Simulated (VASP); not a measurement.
Write the native input for VASP 6.6.1 that does the following.

```yaml
Task: single point
Functional: PBE
Potentials_or_basis: VASP PAW PBE potentials, release 64 (B, N, Al)
Cutoff: 520 eV
k_mesh: 2 × 2 × 1
Occupations: gaussian, width 0.05 eV
Spin: collinear spin, typed start
Starting_moments: "[0.0, 0.0, 0.0, 0.0, 0.0, 0.0, 0.0, 0.0, 0.0, 0.0, 0.0, 0.0, 0.0, 0.0, 0.0, 0.0, 0.0, 0.0, 0.2] μB"
Dipole_correction: no
Further_INCAR_settings: LREAL = Auto; ALGO = Normal; EDIFF = 1e-07; NBANDS = 56
```

The structure of AlB9N9 lies in POSCAR:

```
AlB9N9
1.0
    7.5300000000      0.0000000000      0.0000000000
   -3.7650000000      6.5211710000      0.0000000000
    0.0000000000      0.0000000000     11.0000000000
B N Al
9 9 1
Direct
    0.0046846135      0.0088303159      0.0896663636
    0.0062490393      0.3431201237      0.0863589091
    0.0062645798      0.6760051224      0.0859759091
    0.3401632386      0.0084467958      0.0905033636
    0.3401343426      0.3446344223      0.0909620909
    0.3395757906      0.6762379027      0.0853202727
    0.6728449710      0.0094349619      0.0865165455
    0.6731819615      0.3430029668      0.0871140000
    0.6728278119      0.6763860356      0.0867297273
    0.2284572898      0.1206763325      0.0950842727
    0.2282863485      0.4542736266      0.0856149091
    0.2282741318      0.7868919554      0.0848736364
    0.5620932301      0.1207370578      0.0871572727
    0.5620755475      0.4542650392      0.0876203636
    0.5617888326      0.7873354341      0.0866576364
    0.8950024708      0.1207114489      0.0870773636
    0.8950856664      0.4540037364      0.0857972727
    0.8950336652      0.7872434261      0.0866836364
    0.2475219472      1.1288855943      0.3388322727
```

The cell was built by a generator and needn't be a form met in nature.

One way to write it, as run:

INCAR

```
SYSTEM = AlB9N9
PREC = Accurate
ENCUT = 520
EDIFF = 1E-7
ISMEAR = 0
SIGMA = 0.05
LREAL = Auto
LASPH = .TRUE.
NELM = 150
ALGO = Normal
ISIF = 2
LWAVE = .FALSE.
LCHARG = .TRUE.
ISPIN = 2
MAGMOM = 0 0 0 0 0 0 0 0 0 0 0 0 0 0 0 0 0 0 0.2
LORBIT = 11
GGA = PE
LELF = .TRUE.
LVHAR = .TRUE.
NBANDS = 56
```

KPOINTS

```
Automatic mesh
0
G
  2 2 1
  0 0 0
```

Potentials or basis: VASP PAW PBE potentials, release 64 (B, N, Al).

Launch:

```console
$ cat potpaw_PBE.64/B/POTCAR potpaw_PBE.64/N/POTCAR potpaw_PBE.64/Al/POTCAR > POTCAR
$ mpirun -np 1 vasp_std > vasp.out
```

Results of the run:

| Quantity | Value |
| --- | --- |
| Largest force | 0.024 eV/Å |
| Band gap on the k mesh | none (metal or under the smearing width) |
| Net moment | 1.00 μB per cell |
| Site moments | B +0.00, +0.01; N -0.00, +0.01, +0.00; Al +0.12 μB |
| Valence electrons inside the program's atomic spheres | B 2.16, 2.15; N 3.99, 4.02, 4.01; Al 0.76 |

Caveat: the k mesh is coarse (spacing up to 0.48 Å⁻¹), so the values aren't converged.

It took 6.2 min on 1 thread of Intel(R) Xeon(R) 6975P-C (Granite Rapids), with other jobs on the host, peak memory 0.83 GiB.
